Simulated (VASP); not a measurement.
Consider the following.

```
AlTi23O48
1.0
    9.31125     0.00000     0.00000
    0.00000     9.31125     0.00000
    0.00000     0.00000     8.90603
Ti O Al
23 48 1
Direct
  0.00000   0.00000   0.00000
  0.25000   0.25000   0.16667
  0.00000   0.00000   0.33333
  0.25000   0.25000   0.50000
  0.00000   0.00000   0.66667
  0.25000   0.25000   0.83333
  0.00000   0.50000   0.00000
  0.25000   0.75000   0.16667
  0.00000   0.50000   0.33333
  0.25000   0.75000   0.50000
  0.00000   0.50000   0.66667
  0.25000   0.75000   0.83333
  0.50000   0.00000   0.00000
  0.75000   0.25000   0.16667
  0.50000   0.00000   0.33333
  0.75000   0.25000   0.50000
  0.50000   0.00000   0.66667
  0.75000   0.25000   0.83333
  0.50413   0.49611   0.99836
  0.75000   0.75000   0.16667
  0.75000   0.75000   0.50000
  0.49542   0.50343   0.66735
  0.75000   0.75000   0.83333
  0.15250   0.15250   0.00000
  0.40250   0.09750   0.16667
  0.09750   0.40250   0.16667
  0.34750   0.34750   0.00000
  0.15250   0.15250   0.33333
  0.40250   0.09750   0.50000
  0.09750   0.40250   0.50000
  0.35102   0.34503   0.32961
  0.15250   0.15250   0.66667
  0.40250   0.09750   0.83333
  0.09750   0.40250   0.83333
  0.34750   0.34750   0.66667
  0.15250   0.65250   0.00000
  0.39986   0.60139   0.16874
  0.09750   0.90250   0.16667
  0.34750   0.84750   0.00000
  0.15250   0.65250   0.33333
  0.40739   0.60062   0.49979
  0.09750   0.90250   0.50000
  0.34750   0.84750   0.33333
  0.15250   0.65250   0.66667
  0.40250   0.59750   0.83333
  0.09750   0.90250   0.83333
  0.34750   0.84750   0.66667
  0.65250   0.15250   0.00000
  0.90250   0.09750   0.16667
  0.60214   0.40198   0.16545
  0.84750   0.34750   0.00000
  0.65250   0.15250   0.33333
  0.90250   0.09750   0.50000
  0.59748   0.40037   0.50246
  0.84750   0.34750   0.33333
  0.65250   0.15250   0.66667
  0.90250   0.09750   0.83333
  0.59750   0.40250   0.83333
  0.84750   0.34750   0.66667
  0.65250   0.65250   0.00000
  0.90250   0.59750   0.16667
  0.59750   0.90250   0.16667
  0.84750   0.84750   0.00000
  0.65317   0.64973   0.33156
  0.90250   0.59750   0.50000
  0.59750   0.90250   0.50000
  0.84750   0.84750   0.33333
  0.65250   0.65250   0.66667
  0.90250   0.59750   0.83333
  0.59750   0.90250   0.83333
  0.84750   0.84750   0.66667
  0.49958   0.50221   0.33851
```
Cell charge +1.

Level of theory: PBE GGA, VASP's PBE PAW potentials (set 64) (plane waves; VASP 6.6.1). Numerical set-up: PREC = Normal, LREAL = Auto, ISYM = 0, NELECT = 382.0, EDIFF = 1E-5, 400 eV cut-off, 1×1×1 Γ-centred mesh, Gaussian smearing of 0.050 eV, potentials Ti O Al.

At this cut-off the stress carries a Pulay error, which pulls relaxed volumes low. The cell is charged, with a uniform compensating background. The supercell is sampled at Γ alone, which is coarse: total energies, pressure and levels can be off, energies of defects by several tenths of an eV.

Q: The ions are relaxed. Predict the relaxed structure.

A: 
```
AlTi23O48
1.0
    9.31125     0.00000     0.00000
    0.00000     9.31125     0.00000
    0.00000     0.00000     8.90603
Ti O Al
23 48 1
Cartesian
  0.01097   9.29528   0.08024
  2.36115   2.36628   1.51070
  9.31005   9.30605   2.97042
  2.35683   2.36350   4.44001
  9.29369   0.01064   5.85977
  2.28589   2.29233   7.42777
  9.30771   4.65427   0.00313
  2.43161   6.87820   1.48327
  9.30781   4.65509   2.97132
  2.39465   6.91225   4.44757
  9.30424   4.65403   5.93928
  2.24933   7.05701   7.42068
  4.65055   9.30839   0.00302
  6.91351   2.39477   1.49314
  4.65244   9.31093   2.97097
  6.87928   2.42993   4.45663
  4.65021   9.31080   5.93943
  7.05647   2.24902   7.42488
  4.68773   4.61590   8.87005
  6.94601   6.95020   1.50759
  6.94416   6.95256   4.44206
  4.61645   4.68476   5.97186
  7.01119   7.01736   7.42712
  1.42195   1.41503   0.00277
  3.75097   0.91539   1.48303
  0.91882   3.74668   1.48245
  3.24945   3.24289   8.90219
  1.43392   1.42987   2.96710
  3.75055   0.91502   4.45213
  0.91776   3.74648   4.45269
  3.26773   3.26590   2.96905
  1.41932   1.41949   5.93235
  3.74308   0.90933   7.42064
  0.91304   3.73990   7.42077
  3.24738   3.24548   5.93818
  1.42423   6.06383   0.00065
  3.76425   5.55061   1.53131
  0.91509   8.40033   1.48820
  3.25224   7.89268   0.00091
  1.41553   6.07083   2.96779
  3.75632   5.55799   4.40544
  0.91721   8.39806   4.45539
  3.24637   7.90001   2.96834
  1.42347   6.06436   5.93648
  3.75171   5.56434   7.43375
  0.91744   8.39923   7.42009
  3.25238   7.89226   5.93617
  6.06676   1.42117   8.90503
  8.40037   0.91485   1.48214
  5.55913   3.75486   1.53165
  7.89441   3.25059   8.90512
  6.07336   1.41313   2.96788
  8.40326   0.91244   4.44751
  5.55240   3.76274   4.40283
  7.90268   3.24377   2.96696
  6.06644   1.42251   5.93448
  8.40123   0.91559   7.42176
  5.56669   3.74896   7.40826
  7.89406   3.25023   5.93468
  6.07356   6.06550   8.90271
  8.40027   5.56554   1.48337
  5.56981   8.39675   1.48262
  7.89964   7.89331   0.00139
  6.04797   6.04689   2.96817
  8.40026   5.56561   4.45178
  5.56946   8.39757   4.45232
  7.88556   7.88196   2.96698
  6.06935   6.06884   5.93785
  8.40583   5.57250   7.42047
  5.57588   8.40244   7.42080
  7.89546   7.89616   5.93321
  4.65648   4.65623   2.96846
```
Cell charge +1.

Q: How much energy does the relaxation gain?

A: The energy (σ→0) changes by -5.9 meV/atom, in 18 ionic steps.

| step | E(σ→0) (eV) | max force (eV/Å) | pressure (GPa) | volume (Å³) |
|---|---|---|---|---|
| 1 | -629.1676 | 1.233 | -7.52 | 772.15 |
| 2 | -629.4079 | 0.646 | -7.96 | 772.15 |
| 3 | -629.4102 | 0.569 | -7.93 | 772.15 |
| 4 | -629.4900 | 0.241 | -8.19 | 772.15 |
| 5 | -629.4903 | 0.249 | -8.20 | 772.15 |
| 6 | -629.5197 | 0.213 | -8.11 | 772.15 |
| 7 | -629.5217 | 0.234 | -8.08 | 772.15 |
| 8 | -629.5420 | 0.237 | -7.93 | 772.15 |
| 9 | -629.5443 | 0.246 | -7.86 | 772.15 |
| 10 | -629.5636 | 0.191 | -7.83 | 772.15 |
| 11 | -629.5743 | 0.149 | -7.76 | 772.15 |
| 12 | -629.5842 | 0.103 | -7.68 | 772.15 |
| 13 | -629.5845 | 0.085 | -7.68 | 772.15 |
| 14 | -629.5889 | 0.057 | -7.62 | 772.15 |
| 15 | -629.5889 | 0.057 | -7.61 | 772.15 |
| 16 | -629.5904 | 0.060 | -7.58 | 772.15 |
| 17 | -629.5905 | 0.044 | -7.59 | 772.15 |
| 18 | -629.5914 | 0.029 | -7.58 | 772.15 |

The cell is a supercell with a defect, built from TiO2 (rutile): Al_Ti, charge +1. The run is not spin-polarised, so no state with unpaired spins was tried.
